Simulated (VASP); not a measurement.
Calculation: PBE GGA, VASP's PBE PAW potentials (set 64) (plane waves; VASP).

VASP input:

### INCAR
```
ALGO=Normal
EDIFF=1E-7
ENCUT=480
GGA=PE
ISIF=2
ISMEAR=1
LASPH=.True.
LCHARG=.False.
LMAXMIX=4
LREAL=.False.
LWAVE=.False.
NELM=100
PREC=Accurate
SIGMA=0.1
SYSTEM=NiSi2
```

**KPOINTS**
```
Automatic mesh
0
Gamma
10 10 10
0 0 0
```

File POSCAR:
```
NiSi2
1
    0.0000000000     2.7255743733     2.7255743733
    2.7255743733     0.0000000000     2.7255743733
    2.7255743733     2.7255743733     0.0000000000
Si Ni
2 1
Direct
  0.2224828643   0.2775171357   0.2775171357
  0.7500000000   0.7500000000   0.7500000000
  0.0000000000   0.0000000000   0.0000000000
```

POTCAR, in this order: Si Ni (PBE.64 set). Program: vasp_std.

Task: Predict the energy per atom (σ→0), largest force, band gap (on the k-mesh).

Result: 
The energy per atom (σ→0) comes out as -5.761 eV/atom and the band gap (on the k-mesh) is none (metal, semimetal or under 0.01 eV). The largest force is 1.145 eV/Å.

OSZICAR:
```
...
DAV:   9    -0.172853860646E+02    0.42533E-01   -0.29385E-01  5534   0.110E+01    0.637E-01
DAV:  10    -0.172835710327E+02    0.18150E-02   -0.10934E-02  6212   0.215E+00    0.295E-01
DAV:  11    -0.172836640299E+02   -0.92997E-04   -0.11717E-03  5862   0.340E-01    0.438E-02
DAV:  12    -0.172836999369E+02   -0.35907E-04   -0.52566E-05  5749   0.121E-01    0.248E-02
DAV:  13    -0.172837023744E+02   -0.24375E-05   -0.27748E-05  5366   0.108E-01    0.867E-03
DAV:  14    -0.172837026447E+02   -0.27027E-06   -0.20175E-06  5619   0.118E-02    0.401E-03
DAV:  15    -0.172837027003E+02   -0.55571E-07   -0.57214E-07  5609   0.175E-02
   1 F= -.17283703E+02 E0= -.17283482E+02  d E =-.663304E-03
```

The compound is NiSi2 in the fluorite structure. This cell was strained or had an atom moved on purpose. The run is not spin-polarised, so no magnetic state was tried.
